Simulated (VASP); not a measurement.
OSZICAR of a VASP run on ZrN (rock salt):

**OSZICAR**
```
       N       E                     dE             d eps       ncg     rms          rms(c)
DAV:   1     0.135015971924E+03    0.13502E+03   -0.10039E+04  3920   0.156E+03
DAV:   2    -0.152773447037E+02   -0.15029E+03   -0.14313E+03  4556   0.398E+02
DAV:   3    -0.234014862992E+02   -0.81241E+01   -0.79273E+01  5724   0.868E+01
DAV:   4    -0.237322679369E+02   -0.33078E+00   -0.33046E+00  5272   0.159E+01
DAV:   5    -0.237370528945E+02   -0.47850E-02   -0.47842E-02  5452   0.184E+00    0.224E+01
DAV:   6    -0.203493386108E+02    0.33877E+01   -0.17777E+01  4840   0.350E+01    0.918E+00
DAV:   7    -0.202836532249E+02    0.65685E-01   -0.11924E+00  5160   0.915E+00    0.644E+00
DAV:   8    -0.202712857816E+02    0.12367E-01   -0.23067E-01  4636   0.454E+00    0.121E+00
DAV:   9    -0.202623204138E+02    0.89654E-02   -0.68913E-02  5028   0.178E+00    0.479E-01
DAV:  10    -0.202620403402E+02    0.28007E-03   -0.41967E-03  4532   0.765E-01    0.209E-01
DAV:  11    -0.202620244351E+02    0.15905E-04   -0.39073E-04  4756   0.206E-01    0.298E-02
DAV:  12    -0.202620208688E+02    0.35662E-05   -0.79459E-06  4968   0.332E-02    0.949E-03
DAV:  13    -0.202620207517E+02    0.11708E-06   -0.29937E-07  4264   0.610E-03    0.277E-03
DAV:  14    -0.202620206334E+02    0.11838E-06   -0.66307E-08  2708   0.250E-03    0.512E-04
DAV:  15    -0.202620206048E+02    0.28599E-07   -0.17759E-08  2412   0.148E-03
   1 F= -.20262021E+02 E0= -.20261965E+02  d E =-.168211E-03
```

### Question
Which electronic solver shows in the log?

### Answer
It is blocked Davidson (ALGO = Normal, or the opening steps of other solvers). The INCAR had ALGO = Normal.

### Question
Can the final energy be trusted as converged?

### Answer
The calculation finished and met its thresholds. It stopped with EDIFF = 1E-7, NELM = 100 (PBE GGA, plane waves, VASP's PBE PAW potentials (set 64)).

The compound is ZrN in the rock salt structure. This cell was strained or had an atom moved on purpose. The electron count is odd and the run is not spin-polarised, which forces a metal.
